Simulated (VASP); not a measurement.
The input files of a VASP run:

KPOINTS:
```
Automatic mesh
0
Gamma
8 8 8
0 0 0
```

File POSCAR:
```
SrO
1.0
  0.0000000000   2.6023952996   2.5503473936
  2.6023952996   0.0000000000   2.5503473936
  2.6023952996   2.6023952996   0.0000000000
Sr O
1 1
Cart
  0.0000000000   0.0000000000   0.0000000000
  2.6023952996   2.6023952996   2.5503473936
```

### INCAR
```
SYSTEM = SrO
PREC = Accurate; ENCUT = 600; LREAL = .FALSE.
LASPH = .TRUE.
EDIFF = 1E-7; NELM = 100; ALGO = Normal
LMAXMIX = 4
ISMEAR = 0; SIGMA = 0.05
GGA = PE
IBRION = 2; NSW = 30; ISIF = 2
EDIFFG = -0.01
LWAVE = .FALSE.; LCHARG = .FALSE.
```

POTCAR, in this order: Sr_sv O (PBE.64 set). Program: vasp_std.

Q: Write an equivalent input for the unnamed code.

A: One equivalent input (not run):
Unnamed-code input:
```yaml
crystal:
  lattice:
    - [0.0000000, 2.6023953, 2.5503474]
    - [2.6023953, 0.0000000, 2.5503474]
    - [2.6023953, 2.6023953, 0.0000000]
  atoms:
    - { symbol: Sr, position: [0.0000000, 0.0000000, 0.0000000] }
    - { symbol: O, position: [0.5000000, 0.5000000, 0.5000000] }
kpoints:
  mp_grid: { grid: [8, 8, 8] }
hamiltonian:
  xc: pbe
  pseudopotentials: { kind: paw }
scf:
  occupations: { method: gaussian, width: 0.05 }
  max_iter: 100
relax:
  max_steps: 30
  f_tol: 0.01
output: { forces: true, stress: true, eigenvalues: true }
```
What does not carry over: each code has its own PAW files, so the cut-off isn't converted (ENCUT is set for VASP's; basis.ecutwfc is left out, and the unnamed code then takes the one that its files recommend); the unnamed code stops its SCF on the density residual and VASP on the energy change (EDIFF).

The compound is SrO in the rock salt structure. This cell was strained or had an atom moved on purpose.
